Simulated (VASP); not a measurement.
Output of a VASP run:

OSZICAR:
```
...
DAV:   3    -0.140772353274E+02    0.88106E-02   -0.29811E-02   440   0.816E-01    0.115E-01
DAV:   4    -0.140769731682E+02    0.26216E-03   -0.66352E-04   460   0.192E-01    0.107E-01
DAV:   5    -0.140767549589E+02    0.21821E-03   -0.94997E-05   468   0.696E-02    0.805E-03
DAV:   6    -0.140767519250E+02    0.30339E-05   -0.23568E-05   436   0.266E-02    0.589E-03
DAV:   7    -0.140767522946E+02   -0.36955E-06   -0.89461E-07   232   0.693E-03
   3 F= -.70298756E+01 E0= -.70295403E+01  d E =-.126307E+00
       N       E                     dE             d eps       ncg     rms          rms(c)
DAV:   1    -0.140672439070E+02    0.95080E-02   -0.84463E-04   456   0.153E-01    0.277E-02
DAV:   2    -0.140672076273E+02    0.36280E-04   -0.60376E-05   428   0.449E-02    0.160E-02
DAV:   3    -0.140672003237E+02    0.73036E-05   -0.31480E-05   444   0.265E-02    0.378E-03
DAV:   4    -0.140672005709E+02   -0.24718E-06   -0.62966E-07   244   0.619E-03
   4 F= -.70298395E+01 E0= -.70295077E+01  d E =-.126271E+00
       N       E                     dE             d eps       ncg     rms          rms(c)
DAV:   1    -0.140633980235E+02    0.38023E-02   -0.42499E-02   412   0.137E+00    0.460E-02
DAV:   2    -0.140634870818E+02   -0.89058E-04   -0.18283E-03   476   0.284E-01    0.221E-02
DAV:   3    -0.140634589736E+02    0.28108E-04   -0.66427E-05   468   0.534E-02    0.898E-03
DAV:   4    -0.140634562528E+02    0.27208E-05   -0.11445E-05   480   0.207E-02    0.471E-03
DAV:   5    -0.140634560924E+02    0.16046E-06   -0.53823E-07   252   0.518E-03
   5 F= -.70324877E+01 E0= -.70321768E+01  d E =-.264817E-02
       N       E                     dE             d eps       ncg     rms          rms(c)
DAV:   1    -0.140540563412E+02    0.93999E-02   -0.12436E-01   412   0.234E+00    0.770E-02
DAV:   2    -0.140543261285E+02   -0.26979E-03   -0.53245E-03   468   0.485E-01    0.379E-02
DAV:   3    -0.140542464916E+02    0.79637E-04   -0.19084E-04   460   0.909E-02    0.153E-02
DAV:   4    -0.140542389798E+02    0.75118E-05   -0.32948E-05   488   0.352E-02    0.807E-03
DAV:   5    -0.140542385232E+02    0.45657E-06   -0.14985E-06   280   0.869E-03
   6 F= -.70342206E+01 E0= -.70339392E+01  d E =-.438105E-02
       N       E                     dE             d eps       ncg     rms          rms(c)
DAV:   1    -0.140762045675E+02   -0.21966E-01   -0.44677E-03   456   0.362E-01    0.618E-02
DAV:   2    -0.140760217005E+02    0.18287E-03   -0.30290E-04   444   0.103E-01    0.363E-02
DAV:   3    -0.140759705235E+02    0.51177E-04   -0.15639E-04   436   0.593E-02    0.839E-03
DAV:   4    -0.140759680122E+02    0.25113E-05   -0.35178E-06   448   0.141E-02    0.801E-03
DAV:   5    -0.140759653179E+02    0.26943E-05   -0.56219E-07   216   0.552E-03    0.705E-04
DAV:   6    -0.140759653775E+02   -0.59548E-07   -0.12190E-07   216   0.264E-03
   7 F= -.70342592E+01 E0= -.70339699E+01  d E =-.386881E-04
       N       E                     dE             d eps       ncg     rms          rms(c)
DAV:   1    -0.140664832281E+02    0.94821E-02   -0.87025E-04   456   0.160E-01    0.270E-02
DAV:   2    -0.140664492956E+02    0.33932E-04   -0.57812E-05   444   0.450E-02    0.159E-02
DAV:   3    -0.140664421392E+02    0.71564E-05   -0.31104E-05   432   0.264E-02    0.381E-03
DAV:   4    -0.140664423789E+02   -0.23973E-06   -0.65281E-07   228   0.631E-03
   8 F= -.70343138E+01 E0= -.70340282E+01  d E =-.932006E-04
```

### OUTCAR
```
------------------------ aborting loop because EDIFF is reached ----------------------------------------
  FORCE on cell =-STRESS in cart. coord.  units (eV):
  Direction    XX          YY          ZZ          XY          YZ          ZX
  --------------------------------------------------------------------------------------
  Total        7.0015784      7.0015796      7.0410861      0.0000000     -0.0000000     -0.0000000
  in kB       99.5655629     99.5655799    100.1273788      0.0000000     -0.0000000     -0.0000000
  external PRESSURE =      -0.2471595 kB  Pullay stress =     100.0000000 kB
  volume of cell :      112.67
      direct lattice vectors                 reciprocal lattice vectors
     2.181432511 -3.778352266  0.000000000     0.229207183 -0.132332817  0.000000000
     2.181432511  3.778352266  0.000000000     0.229207183  0.132332817 -0.000000000
    -0.000000000  0.000000000  6.834758368    -0.000000000  0.000000000  0.146310951
 POSITION                                       TOTAL-FORCE (eV/Angst)
 -----------------------------------------------------------------------------------
      2.18143     -3.77835      6.83476         0.000000     -0.000000     -0.000000
      2.18143      1.25945      4.31074         0.000000     -0.000000     -0.018629
      2.18143     -1.25945      2.52402        -0.000000      0.000000      0.018629
      2.18143      1.25945      1.48646        -0.000000     -0.000000      0.003187
      2.18143     -1.25945      5.34830         0.000000      0.000000     -0.003187
 -----------------------------------------------------------------------------------
    total drift:                               -0.000000     -0.000000      0.000000
  FREE ENERGIE OF THE ION-ELECTRON SYSTEM (eV)
  ---------------------------------------------------
  free  energy   TOTEN  =       -14.0664423789 eV

  energy  without entropy=      -14.0658711714  energy(sigma->0) =      -14.06615678
  enthalpy is  TOTEN    =        -7.0343137540 eV   P V=        7.0321286249

 reached required accuracy - stopping structural energy minimisation
```
(Selected blocks of OUTCAR.)

**POSCAR**
```
Mg3Sb2
1
    2.2291534566    -3.8610072581     0.0000000000
    2.2291534566     3.8610072581     0.0000000000
    0.0000000000     0.0000000000     7.0120774349
Mg Sb
3 2
Direct
  0.0000000000   0.0000000000   0.0000000000
  0.3333330000   0.6666670000   0.6315811961
  0.6666670000   0.3333330000   0.3684188039
  0.3333330000   0.6666670000   0.2207411834
  0.6666670000   0.3333330000   0.7792588166
```

### Question
Write an INCAR and KPOINTS that could have produced this output.

### Answer
One answer among several that fit: the input of the run itself, PBE GGA, plane waves, VASP's PBE PAW potentials (set 64).

**KPOINTS**
```
Automatic mesh
0
Gamma
6 6 3
0 0 0
```

**INCAR**
```
# general
SYSTEM  = Mg3Sb2
PREC    = Accurate
ENCUT   = 500
LREAL   = .False.
LASPH   = .True.

# electronic loop
EDIFF   = 1E-6
NELM    = 100
ALGO    = Normal
LMAXMIX = 4

# smearing
ISMEAR  = 0
SIGMA   = 0.05

# functional
GGA     = PE

# ions
IBRION  = 2
NSW     = 40
ISIF    = 3
EDIFFG  = -0.02
PSTRESS = 100

# output
LWAVE   = .False.
LCHARG  = .False.
```

POTCAR, in this order: Mg Sb (PBE.64 set). Program: vasp_std.

Energy and stress use the plane-wave basis of the starting cell.

The compound is Mg3Sb2 in the a-la2o3 structure. This run relaxes it under an external pressure of 10 GPa. Symmetry was kept, so distortions that lower it aren't found. The k-mesh is coarse (spacing up to 0.31 per Å, 2π included), so the numbers may not be converged in it.
